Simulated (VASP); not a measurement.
## Fe4N (space group Pm-3m): computed properties

Level of theory: PBEsol GGA, VASP's PBE PAW potentials (set 64) (plane waves; VASP 6.6.1).

For Fe₄N, the space group comes out as Pm-3m (221) and the cell comes out as a = b = c = 3.6910 Å, α = β = γ = 90.00°. The volume per atom comes out as 10.06 Å³/atom and the band gap (over mesh and band path) is none (metal, semimetal or under 0.01 eV). The cell moment is 7.46 μB and the band gap with spin-orbit coupling is none (metallic). The density is 7.84 g/cm³.

```xyz
5
Lattice="3.6910 0.0000 0.0000 0.0000 3.6910 0.0000 0.0000 0.0000 3.6910" Properties=species:S:1:pos:R:3 pbc="T T T"
Fe     0.0000     1.8455     1.8455
Fe     1.8455     0.0000     1.8455
Fe     1.8455     1.8455     0.0000
Fe     0.0000     0.0000     0.0000
N      1.8455     1.8455     1.8455
```

The run has a spin-polarised start. Other spin orders were not tried in this run.

The structure comes from a computed database's Fe4N entry (Pm-3m); how it stands against other phases isn't given here. It was relaxed first. Symmetry was kept, so distortions that lower it aren't found.
